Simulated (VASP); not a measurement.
Calculation: PBE GGA, VASP's PBE PAW potentials (set 64) (plane waves; VASP).

A VASP calculation is set up with these files.

**POSCAR**
```
K2S
1
    0.0000000000     3.7791000000     3.7791000000
    3.7791000000     0.0000000000     3.7791000000
    3.7791000000     3.7791000000     0.0000000000
K S
2 1
Direct
  0.2500000000   0.2500000000   0.2500000000
  0.7500000000   0.7500000000   0.7500000000
  0.0000000000   0.0000000000   0.0000000000
```

INCAR:
```
ALGO  =  Normal
EDIFF  =  1E-6
ENCUT  =  400
GGA  =  PE
ISIF  =  2
ISMEAR  =  0
LASPH  =  .True.
LCHARG  =  .False.
LREAL  =  .False.
LWAVE  =  .False.
NELM  =  100
PREC  =  Accurate
SIGMA  =  0.05
SYSTEM  =  K2S
```

**KPOINTS**
```
Automatic mesh
0
Gamma
4 4 4
0 0 0
```

POTCAR, in this order: K_sv S (PBE.64 set). Program: vasp_std.

Output of the run:

File OSZICAR:
```
       N       E                     dE             d eps       ncg     rms          rms(c)
DAV:   1     0.134711544355E+03    0.13471E+03   -0.96977E+03   256   0.105E+03
DAV:   2     0.944787488707E+00   -0.13377E+03   -0.13105E+03   280   0.298E+02
DAV:   3    -0.106345342622E+02   -0.11579E+02   -0.11556E+02   472   0.715E+01
DAV:   4    -0.108744927169E+02   -0.23996E+00   -0.23989E+00   368   0.958E+00
DAV:   5    -0.108832583894E+02   -0.87657E-02   -0.87656E-02   416   0.123E+00    0.500E+00
DAV:   6    -0.947747247785E+01    0.14058E+01   -0.43736E+00   320   0.849E+00    0.436E+00
DAV:   7    -0.939636338989E+01    0.81109E-01   -0.10764E+00   312   0.369E+00    0.343E+00
DAV:   8    -0.941546741369E+01   -0.19104E-01   -0.24882E-01   272   0.206E+00    0.653E-01
DAV:   9    -0.940740148171E+01    0.80659E-02   -0.75451E-02   304   0.880E-01    0.563E-01
DAV:  10    -0.941305354439E+01   -0.56521E-02   -0.82099E-03   256   0.409E-01    0.841E-02
DAV:  11    -0.941324727604E+01   -0.19373E-03   -0.22340E-03   336   0.159E-01    0.504E-02
DAV:  12    -0.941357431934E+01   -0.32704E-03   -0.11155E-03   256   0.122E-01    0.483E-02
DAV:  13    -0.941357175127E+01    0.25681E-05   -0.58453E-05   352   0.264E-02    0.201E-02
DAV:  14    -0.941356937902E+01    0.23723E-05   -0.29619E-05   272   0.172E-02    0.544E-03
DAV:  15    -0.941356941289E+01   -0.33865E-07   -0.80856E-07   272   0.477E-03
   1 F= -.94135694E+01 E0= -.94135694E+01  d E =-.414406E-13
```

### OUTCAR
```
------------------------ aborting loop because EDIFF is reached ----------------------------------------
  FORCE on cell =-STRESS in cart. coord.  units (eV):
  Direction    XX          YY          ZZ          XY          YZ          ZX
  --------------------------------------------------------------------------------------
  Total       -0.4067609     -0.4067609     -0.4067609      0.0000000      0.0000000     -0.0000000
  in kB       -6.0374649     -6.0374649     -6.0374649      0.0000000      0.0000000     -0.0000000
  external PRESSURE =      -6.0374649 kB  Pullay stress =       0.0000000 kB
  volume of cell :      107.94
      direct lattice vectors                 reciprocal lattice vectors
     0.000000000  3.779100000  3.779100000    -0.132306634  0.132306634  0.132306634
     3.779100000  0.000000000  3.779100000     0.132306634 -0.132306634  0.132306634
     3.779100000  3.779100000  0.000000000     0.132306634  0.132306634 -0.132306634
  FREE ENERGIE OF THE ION-ELECTRON SYSTEM (eV)
  ---------------------------------------------------
  free  energy   TOTEN  =        -9.4135694129 eV

  energy  without entropy=       -9.4135694129  energy(sigma->0) =       -9.41356941
```
(Selected blocks of OUTCAR.)

OUTCAR:
```
 val. band max:       -0.5419985054   @ k =   0.5000   0.5000   0.0000

 cond. band min:       1.6836670215   @ k =   0.0000   0.0000   0.0000


 Fermi energy:        -0.2921909656

 k-point     1 :       0.0000    0.0000    0.0000
  band No.  band energies     occupation
      1     -29.8846      2.00000
      2     -29.8204      2.00000
      3     -13.4593      2.00000
      4     -13.4593      2.00000
      5     -13.4593      2.00000
      6     -13.2594      2.00000
      7     -13.2594      2.00000
      8     -13.2594      2.00000
      9     -10.1092      2.00000
     10      -0.6854      2.00000
     11      -0.6854      2.00000
     12      -0.6854      2.00000
     13       1.6837      0.00000
     14       4.9022      0.00000
     15       4.9022      0.00000
     16       6.7189      0.00000

 k-point     2 :       0.2500    0.0000    0.0000
  band No.  band energies     occupation
      1     -29.8748      2.00000
      2     -29.8295      2.00000
      3     -13.4476      2.00000
      4     -13.4331      2.00000
      5     -13.4331      2.00000
      6     -13.3226      2.00000
      7     -13.2917      2.00000
      8     -13.2917      2.00000
      9     -10.0300      2.00000
     10      -0.9826      2.00000
     11      -0.6348      2.00000
     12      -0.6348      2.00000
     13       2.6971      0.00000
     14       4.9794      0.00000
     15       4.9794      0.00000
     16       5.7240      0.00000

 k-point     3 :       0.5000    0.0000    0.0000
  band No.  band energies     occupation
      1     -29.8519      2.00000
      2     -29.8518      2.00000
      3     -13.4380      2.00000
      4     -13.3804      2.00000
      5     -13.3690      2.00000
      6     -13.3690      2.00000
      7     -13.3618      2.00000
      8     -13.3618      2.00000
      9      -9.9558      2.00000
     10      -1.1261      2.00000
     11      -0.5843      2.00000
     12      -0.5843      2.00000
     13       4.0494      0.00000
...
```

The compound is K2S in the antifluorite structure. The cell was not relaxed at this level.
